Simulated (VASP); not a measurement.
A 63-atom supercell of MgO (rock salt) holds Mg vacancy in charge state -2. It is relaxed twice, with the total moment held at 0 and at 2 μB. These are PBE GGA, VASP's PBE PAW potentials (set 64) (plane waves; VASP 6.6.1) values and carry that method's errors. Run with PREC = Normal, LREAL = Auto, ISYM = 0, NELECT = 256.0, EDIFF = 1E-5, 400 eV cut-off, 1×1×1 Γ-centred mesh, Gaussian smearing of 0.050 eV, potentials Mg O.

The cell is charged, with a uniform compensating background. The supercell is sampled at Γ alone, which is coarse: total energies, pressure and levels can be off, energies of defects by several tenths of an eV.

Question: Which spin state lies lower, and by how much?

Answer: The state with 0 μB lies lower, by 4.40 eV.

The cell is a supercell with a defect, built from MgO (rock salt).
